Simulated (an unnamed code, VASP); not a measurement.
MgSnSb2: VASP beside the unnamed code

```
CELL_PARAMETERS angstrom
4.40320 0.00000 0.00000
-2.20160 3.81328 0.00000
0.00000 0.00000 7.15871
ATOMIC_POSITIONS crystal
Mg 0.33333 0.66667 0.96919
Sn 0.66667 0.33333 0.52518
Sb 0.33333 0.66667 0.35620
Sb 0.66667 0.33333 0.89943
```

Change from the starting cell: hydrostatic strain -4.9%.

Alike in both runs: task single point; functional PBE; k mesh 6 × 6 × 4; occupations fermi-dirac, width 0.02 eV; no spin polarisation.

|  | VASP | unnamed code |
| --- | --- | --- |
| version | VASP 6.6.1 | unnamed code |
| potentials or method | VASP PAW PBE potentials, release 64 (Mg, Sn_d, Sb) | plane waves, PAW |
| plane-wave cutoff (eV) | 520 | 420 |
| valence electrons in the cell | 26 | 54 |

VASP gave:

```
pressure (GPa)                                  : 8.9
largest component of the traceless stress (GPa) : 0.73
rms of the force components (eV/Å)              : 0.087
```

Q: Estimate the unnamed code's values.

A: Pressure (GPa): 8.8; largest component of the traceless stress (GPa): 0.73; rms of the force components (eV/Å): 0.080.

Atom by atom the forces differ by 0.010 eV/Å (rms over components). The two sets of potentials don't hold the same shells in valence.

Spin-orbit coupling is left out, which matters for the levels of Sb.

How long it took:

|  | VASP | unnamed code |
| --- | --- | --- |
| wall time | not given | 6.5 s |
| run on | 1 core | 4 threads |
| processor | Intel Xeon Platinum 8375C (Ice Lake) | not recorded |
| launch command | `mpirun -np 1 vasp_std > vasp.out` | `dft run input.yaml --threads 4 --pin off --max-ram 3686MiB --backend cpu --events-out ev --progress --plain --runs-dir out` |

Each run was timed once on a shared host, so it is rough. A time includes anything else that the run computed. The unnamed code was a development build.
